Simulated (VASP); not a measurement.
# CuRe: structure and properties in VASP, part 3 of 5

Wanted: the relaxed cell of CuRe and its properties. The cell is invented: it takes the structure of a Materials Project entry for PtAu (space group 166 there), with all of its atoms replaced by other elements, volume scaled by an estimate. It may not be a known or stable phase.

VASP 6.6.1, plane waves and PAW; the level of theory is named at each step.

So far. Step 3 (Second relaxation): It ends with forces that vanish by symmetry and a pressure of 0.05 GPa. The volume moved by only 0.04 %, so the volume is settled. Step 4 (Density, ELF and potential (AM05)): In this run the pressure is -0.01 GPa, small enough to go on. The relaxed cell has a = 2.631, c = 13.128 Å (conventional setting).

### 5. Band structure (AM05)

Level of this step: AM05; plane waves and PAW (Re, Cu); invented cell (VASP).

The mesh alone shows little of the dispersion and can miss band extrema, so KPOINTS_OPT adds a path through the symmetry points after the self-consistent cycle.

Input file INCAR:

```
SYSTEM = CuRe
PREC = Accurate
ENCUT = 400
EDIFF = 1E-06
NELM = 100
ISMEAR = 1
SIGMA = 0.2
LREAL = .FALSE.
ALGO = Normal
GGA = AM
LORBIT = 11
LWAVE = .FALSE.
LCHARG = .FALSE.
```

Input file POSCAR:

```
CuRe
1.0
    1.3152752862      0.7593748429      4.3761632173
   -1.3152752862      0.7593748429      4.3761632173
    0.0000000000     -1.5187496857      4.3761632173
Re Cu
1 1
Direct
    0.5000000000      0.5000000000      0.5000000000
    0.0000000000      0.0000000000      0.0000000000
```

Input file KPOINTS:

```
Automatic mesh
0
Gamma
8 8 8
0 0 0
```

Input file KPOINTS_OPT:

```
Line mode
16
Line-mode
Reciprocal
  0.00000000   0.00000000   0.00000000 GAMMA
  0.50000000   0.00000000   0.00000000 L

  0.50000000   0.00000000   0.00000000 L
  0.50000000   0.18674067  -0.18674067 B1

  0.81325933   0.50000000   0.18674067 B
  0.50000000   0.50000000   0.50000000 Z

  0.50000000   0.50000000   0.50000000 Z
  0.00000000   0.00000000   0.00000000 GAMMA

  0.00000000   0.00000000   0.00000000 GAMMA
  0.34337034   0.00000000  -0.34337034 X

  0.65662966   0.34337034   0.00000000 Q
  0.50000000   0.50000000   0.00000000 F

  0.50000000   0.50000000   0.00000000 F
  0.65662966   0.65662966   0.18674067 P1

  0.65662966   0.65662966   0.18674067 P1
  0.50000000   0.50000000   0.50000000 Z

  0.50000000   0.00000000   0.00000000 L
  0.81325933   0.34337034   0.34337034 P
```

PAW data sets: Re and Cu (PBE family, release 64).

Launch:

```console
> mpirun -np 1 vasp_std
```

What it wrote:

```text
[... set-up lines as in an earlier step ...]
 entering main loop
       N       E                     dE             d eps       ncg     rms          rms(c)
[... 15 cycles as in an earlier step ...]
   1 F= -.16578616E+02 E0= -.16577527E+02  d E =-.326796E-02
 Start KPOINTS_OPT (optional k-point list driver)
k-point batch [1-65\144]
       N       E                     dE             ncg
DAV:   1     0.999375985667E+04   -0.18204E+05     2585
DAV:   2     0.524677608077E+04   -0.47470E+04     2615
DAV:   3     0.510898343266E+04   -0.13779E+03     2285
DAV:   4     0.510281995187E+04   -0.61635E+01     2667
DAV:   5     0.510271527825E+04   -0.10467E+00     2145
DAV:   6     0.510271038795E+04   -0.48903E-02     2799
DAV:   7     0.510271032242E+04   -0.65535E-04     1567
DAV:   8     0.510271031787E+04   -0.45506E-05     1545
DAV:   9     0.510271031752E+04   -0.34305E-06     1225
[...]
k-point batch [131-144\144]
       N       E                     dE             ncg
DAV:   1     0.362921156260E+05   -0.82244E+04      556
DAV:   2     0.352964977075E+05   -0.99562E+03      571
DAV:   3     0.352671231221E+05   -0.29375E+02      526
DAV:   4     0.352651082389E+05   -0.20149E+01      541
DAV:   5     0.352650459931E+05   -0.62246E-01      549
DAV:   6     0.352650425478E+05   -0.34453E-02      529
DAV:   7     0.352650423911E+05   -0.15671E-03      386
DAV:   8     0.352650423822E+05   -0.88871E-05      342
DAV:   9     0.352650423817E+05   -0.47102E-06      282
```

Run time: 58 s. Hardware: 1 MPI rank of AMD EPYC 9R14 (Zen 4), shared host; peak memory 0.15 GiB.

OUTCAR, selected parts (step 5):

```text
   NELECT =      18.0000    total number of electrons

 E-fermi :   8.0674

[... 20 parts as in an earlier step ...]

[... 2 further parts left out ...]
```

Spin-orbit coupling is off here; with elements this heavy it splits and shifts levels by tenths of an eV or more.

Electronic bands along the path, in eV, zero at the Fermi level; # counts the bands kept:

| point | #6 | #7 | #8 | #9 | #10 | #11 |
| --- | --- | --- | --- | --- | --- | --- |
| Γ | -3.14 | -3.14 | -1.25 | -1.25 | -0.91 | 2.31 |
| 0.47 of the way | -3.07 | -2.86 | -2.61 | -1.70 | 0.82 | 1.48 |
| L | -3.04 | -2.53 | -2.17 | 0.47 | 1.14 | 4.96 |
| 0.47 of the way | -3.78 | -2.50 | -1.02 | -0.64 | 0.11 | 4.20 |
| B1 | -2.54 | -1.98 | -1.48 | -1.45 | 0.65 | 3.93 |
| jump to B | -2.54 | -1.98 | -1.48 | -1.45 | 0.65 | 3.93 |
| 0.53 of the way | -3.23 | -2.68 | -2.62 | -1.08 | 1.13 | 1.23 |
| Z | -3.30 | -2.81 | -2.81 | -1.61 | -1.61 | 2.02 |
| 0.47 of the way | -2.98 | -2.98 | -2.45 | -1.43 | -1.43 | 2.15 |
| Γ | -3.14 | -3.14 | -1.25 | -1.25 | -0.91 | 2.31 |
| 0.47 of the way | -3.22 | -2.66 | -2.54 | -2.21 | 0.92 | 2.12 |
| X | -2.60 | -1.88 | -1.56 | -1.43 | 0.49 | 4.14 |
| jump to Q | -2.60 | -1.88 | -1.56 | -1.43 | 0.49 | 4.14 |
| 0.53 of the way | -2.84 | -1.54 | -0.59 | -0.30 | 0.96 | 2.36 |
| F | -2.18 | -1.53 | -0.77 | 1.02 | 1.32 | 2.18 |
| 0.53 of the way | -2.18 | -1.83 | -0.70 | 1.17 | 1.25 | 2.05 |
| P1 | -2.27 | -2.19 | -0.83 | 1.10 | 1.30 | 2.13 |
| 0.53 of the way | -3.01 | -2.87 | -2.49 | -1.24 | 0.41 | 1.11 |
| Z | -3.30 | -2.81 | -2.81 | -1.61 | -1.61 | 2.02 |
| jump to L | -3.04 | -2.53 | -2.17 | 0.47 | 1.14 | 4.96 |
| 0.47 of the way | -3.12 | -2.18 | -2.01 | 0.66 | 1.20 | 4.26 |
| P | -2.27 | -2.19 | -0.83 | 1.10 | 1.30 | 2.13 |

Of the projections kept (Re, Cu), the largest for each band there; the rest of the weight can lie on other orbitals:

| point | #6 | #7 | #8 | #9 | #10 | #11 |
| --- | --- | --- | --- | --- | --- | --- |
| Γ | Cu 0.82 | Cu 0.82 | Re 0.83 | Re 0.83 | Re 0.57 | Re 0.95 |
| L | Cu 1.00 | Re 0.79 | Cu 1.00 | Re 0.97 | Cu 0.65 | Re 1.00 |
| B1 | Re 0.88 | Re 0.53 | Re 0.64 | Cu 0.70 | Re 0.65 | Cu 0.72 |
| B | Re 0.88 | Re 0.53 | Re 0.64 | Cu 0.70 | Re 0.65 | Cu 0.72 |
| Z | Cu 1.00 | Cu 1.00 | Cu 1.00 | Re 1.00 | Re 1.00 | Re 1.00 |
| Γ | Cu 0.82 | Cu 0.82 | Re 0.83 | Re 0.83 | Re 0.57 | Re 0.95 |

There is no gap at this level.

### 6. Total and projected DOS (AM05)

Here the states are counted by energy and projected on the atoms. The mesh is finer than in the run before.

Edit INCAR of step 5 so:

```diff
@@ -5,3 +5,3 @@
 NELM = 100
-ISMEAR = 1
+ISMEAR = -5
 SIGMA = 0.2
@@ -13 +13,2 @@
 LCHARG = .FALSE.
+NEDOS = 2001
```

POSCAR is that of step 5.

Input file KPOINTS:

```
Automatic mesh
0
Gamma
12 12 12
0 0 0
```

Launch:

```console
> mpirun -np 1 vasp_std
```

What it wrote:

```text
[... set-up lines as in an earlier step ...]
 entering main loop
       N       E                     dE             d eps       ncg     rms          rms(c)
DAV:   1     0.569317763252E+02    0.56932E+02   -0.78438E+03  7537   0.179E+03
DAV:   2    -0.168880919238E+02   -0.73820E+02   -0.67644E+02  7525   0.319E+02
DAV:   3    -0.190783193060E+02   -0.21902E+01   -0.21222E+01  7255   0.576E+01
DAV:   4    -0.191401310702E+02   -0.61812E-01   -0.61719E-01  7429   0.862E+00
DAV:   5    -0.191409465002E+02   -0.81543E-03   -0.81904E-03  6754   0.896E-01    0.320E+01
DAV:   6    -0.220347182576E+02   -0.28938E+01   -0.43970E+01  7320   0.306E+02    0.210E+01
DAV:   7    -0.166493451418E+02    0.53854E+01   -0.14875E+01  7231   0.133E+02    0.714E+00
DAV:   8    -0.167244216994E+02   -0.75077E-01   -0.17703E+00  9108   0.537E+01    0.329E+00
DAV:   9    -0.166005171876E+02    0.12390E+00   -0.10610E+00  8320   0.535E+01    0.163E+00
DAV:  10    -0.165581704809E+02    0.42347E-01   -0.15782E-01  8213   0.202E+01    0.162E-01
DAV:  11    -0.165593853155E+02   -0.12148E-02   -0.12702E-02  9111   0.360E+00    0.239E-01
DAV:  12    -0.165585885521E+02    0.79676E-03   -0.22979E-03  8391   0.243E+00    0.400E-02
DAV:  13    -0.165585983980E+02   -0.98458E-05   -0.15895E-04  8009   0.157E-01    0.188E-02
DAV:  14    -0.165585960060E+02    0.23920E-05   -0.82497E-06  6082   0.108E-01    0.891E-03
DAV:  15    -0.165585957948E+02    0.21119E-06   -0.27825E-06  3748   0.724E-02
   1 F= -.16558596E+02 E0= -.16558596E+02  d E =0.000000E+00
 -----------------------------------------------------------------------------
|                                                                             |
|           W    W    AA    RRRRR   N    N  II  N    N   GGGG   !!!           |
|           W    W   A  A   R    R  NN   N  II  NN   N  G    G  !!!           |
|           W    W  A    A  R    R  N N  N  II  N N  N  G       !!!           |
|           W WW W  AAAAAA  RRRRR   N  N N  II  N  N N  G  GGG   !            |
|           WW  WW  A    A  R   R   N   NN  II  N   NN  G    G                |
|           W    W  A    A  R    R  N    N  II  N    N   GGGG   !!!           |
|                                                                             |
|     Tetrahedron method does not include variations of the Fermi             |
|     occupations, so forces and stress will be inaccurate. We suggest        |
|     using a different smearing scheme ISMEAR = 1 or 2 for metals in         |
|     relaxations.                                                            |
|                                                                             |
 -----------------------------------------------------------------------------
```

The job ended after 80 s (1 MPI rank; peak memory 0.18 GiB).

From OUTCAR (step 6):

```text
   k-points           NKPTS =    189   k-points in BZ     NKDIM =    189   number of bands    NBANDS=     13

   NELECT =      18.0000    total number of electrons

 E-fermi :   8.0269

 k-point     1 :       0.0000    0.0000    0.0000
  band No.  band energies     occupation
    ...
      6       4.9287      2.00000
      7       4.9287      2.00000
      8       6.8622      2.00000
      9       6.8622      2.00000
     10       7.1486      2.00000
     11      10.3712      0.00000
     12      10.3712      0.00000
     13      14.8039      0.00000

  Total        0.1840536      0.1840538      0.0260196     -0.0000000      0.0000000      0.0000000
  in kB       11.2444262     11.2444352      1.5896232     -0.0000000      0.0000000      0.0000000
  external PRESSURE =       8.0261615 kB  Pullay stress =       0.0000000 kB

 POSITION                                       TOTAL-FORCE (eV/Angst)
 -----------------------------------------------------------------------------------
      0.00000      0.00000      6.56424         0.000000     -0.000000      0.000000
      0.00000      0.00000      0.00000         0.000000      0.000000     -0.000000
 -----------------------------------------------------------------------------------
    total drift:                                0.000000      0.000000      0.000000

  FREE ENERGIE OF THE ION-ELECTRON SYSTEM (eV)
  ---------------------------------------------------
  free  energy   TOTEN  =       -16.5585957948 eV

  energy  without entropy=      -16.5585957948  energy(sigma->0) =      -16.55859579

[... 6 parts as in an earlier step ...]

[... 10 further parts left out ...]
```

With tetrahedra the forces and stress of a metal are not exact derivatives of the energy.

This step gave:

| Property | Result |
| --- | --- |
| irreducible k-points | 189 |
| free energy (TOTEN) | -16.56 eV |
| Fermi energy | 8.027 eV |
| pressure | 0.8026 GPa |
| DOS at the Fermi level | 1.233 states/eV/cell |

The density of states has structure finer than the step of the table below, so its rows give means over 0.5 eV, whole bins alone (the curve runs from -12.0 to 6.58 eV). Peaks (eV: height): total -4.39: 3.16, -3.19: 7.45, -2.87: 3.79, -2.26: 4.47, 0.86: 2.74; Cu d -4.39: 1.73, -3.19: 5.88, -2.87: 3.03, -2.54: 2.58; Re d -4.99: 1.04, -3.19: 0.887, -2.26: 1.38, -1.43: 0.952, 0.86: 1.91, 2.02: 1.10.

States under -12.0 eV and over 6.6 eV are left out. Density of states against energy, zero at the Fermi level; means over each step; values in states/eV/cell:

| energy (eV) | total | Cu d | Re d |
| --- | --- | --- | --- |
| -10.5 | 0 | 0 | 0 |
| -10.0 | 0.0213 | 2.9e-5 | 6.7e-5 |
| -9.5 | 0.0873 | 1.0e-4 | 4.6e-4 |
| -9.0 | 0.136 | 5.4e-4 | 0.00182 |
| -8.5 | 0.191 | 0.00135 | 0.00554 |
| -8.0 | 0.229 | 0.00329 | 0.0101 |
| -7.5 | 0.273 | 0.00719 | 0.0192 |
| -7.0 | 0.417 | 0.0205 | 0.0540 |
| -6.5 | 1.10 | 0.0995 | 0.377 |
| -6.0 | 1.73 | 0.269 | 0.693 |
| -5.5 | 1.67 | 0.379 | 0.671 |
| -5.0 | 2.47 | 0.946 | 0.876 |
| -4.5 | 2.66 | 1.43 | 0.709 |
| -4.0 | 3.28 | 2.26 | 0.519 |
| -3.5 | 5.42 | 4.01 | 0.742 |
| -3.0 | 4.77 | 3.73 | 0.607 |
| -2.5 | 3.74 | 2.23 | 1.02 |
| -2.0 | 2.34 | 1.25 | 0.691 |
| -1.5 | 2.04 | 0.787 | 0.860 |
| -1.0 | 1.59 | 0.439 | 0.789 |
| -0.5 | 1.28 | 0.265 | 0.730 |
| 0.0 | 1.23 | 0.218 | 0.757 |
| 0.5 | 1.49 | 0.222 | 0.979 |
| 1.0 | 1.81 | 0.241 | 1.22 |
| 1.5 | 0.978 | 0.0884 | 0.726 |
| 2.0 | 1.26 | 0.0906 | 0.953 |
| 2.5 | 0.793 | 0.0711 | 0.482 |
| 3.0 | 0.676 | 0.0619 | 0.369 |
| 3.5 | 0.666 | 0.0590 | 0.345 |
| 4.0 | 0.762 | 0.0622 | 0.390 |
| 4.5 | 0.801 | 0.0550 | 0.430 |
| 5.0 | 0.595 | 0.0327 | 0.336 |
| 5.5 | 0.591 | 0.0432 | 0.234 |
| 6.0 | 0.576 | 0.0424 | 0.203 |

The finer mesh and the other smearing move the Fermi level by -0.04 eV from the 8×8×8 run, a small shift, which tests the Fermi level alone. Of the states within 0.3 eV of the Fermi level, the largest shares in the PAW spheres are Re d 62 % and Cu d 18 %. The rest lies in smaller channels or between the spheres.

### 7. Core-level energies (AM05)

ICORELEVEL = 1 prints the core eigenvalues in the potential of the ground state.

Edit INCAR of step 6 so:

```diff
@@ -5,3 +5,3 @@
 NELM = 100
-ISMEAR = -5
+ISMEAR = 1
 SIGMA = 0.2
@@ -13,2 +13,2 @@
 LCHARG = .FALSE.
-NEDOS = 2001
+ICORELEVEL = 1
```

POSCAR is that of step 6.

Input file KPOINTS:

```
Automatic mesh
0
Gamma
8 8 8
0 0 0
```

Launch:

```console
> mpirun -np 1 vasp_std
```

What it wrote:

```text
[... set-up lines as in an earlier step ...]
 entering main loop
       N       E                     dE             d eps       ncg     rms          rms(c)
[... 15 cycles as in an earlier step ...]
   1 F= -.16578616E+02 E0= -.16577527E+02  d E =-.326796E-02
```

Elapsed: 30 s, on 1 MPI rank; peak memory 0.15 GiB.

Parts of OUTCAR (step 7):

```text
   NELECT =      18.0000    total number of electrons

 the core state eigenenergies are
   1-  1s -71622.1374  2s -12405.4011  2p -10821.6933  3s  -2862.1439  3p  -2395.3851
       3d  -1867.1290  4s   -586.9721  4p   -433.9233  4d   -242.1217  4f    -29.2388
       5s    -72.0520  5p    -33.9029
   2-  1s  -8841.4452  2s  -1053.7882  2p   -908.2501  3s   -105.1320  3p    -62.4780

 E-fermi :   8.0674

[... 19 parts as in an earlier step ...]

[... 2 further parts left out ...]
```

These are scalar-relativistic Kohn-Sham levels of the ground state, with no core hole, so they are not binding energies.

Numbers from this step:

| Quantity | Value |
| --- | --- |
| irreducible k-points | 65 |
| free energy (TOTEN) | -16.58 eV |
| Fermi energy | 8.067 eV |
| pressure | -0.006446 GPa |

Kohn-Sham core levels, initial state. Core levels, by row:

| atom | shell | level below the Fermi level (eV) |
| --- | --- | --- |
| Re1 | 1s | 71630 |
| Re1 | 2s | 12414 |
| Re1 | 2p | 10830 |
| Re1 | 3s | 2870 |
| Re1 | 3p | 2403 |
| Re1 | 3d | 1875 |
| Re1 | 4s | 595 |
| Re1 | 4p | 442 |
| Re1 | 4d | 250.2 |
| Re1 | 4f | 37.31 |
| Re1 | 5s | 80.12 |
| Re1 | 5p | 41.97 |
| Cu2 | 1s | 8850 |
| Cu2 | 2s | 1062 |
| Cu2 | 2p | 916.3 |
| Cu2 | 3s | 113.2 |
| Cu2 | 3p | 70.55 |

[end of part 3 of 5]

[Lines on the potential files, build, host, timing and source positions are cut from VASP's logs without a mark.]

[Logs are printed without paths, hosts, clocks, repeated set-up lines and the standing remarks that a program may print on its own settings, such as how far it seeks lower states.]

[Hosts, paths, dates, database ids (printed as entryN), source tags and the programs' standing remarks are cut or masked in the printed files.]

[A measured line is paired with the nearest computed mode of its activity, which favours agreement.]

[In band tables of VASP the shares of atoms and orbitals are scaled to a sum of 1 inside the atoms' spheres.]
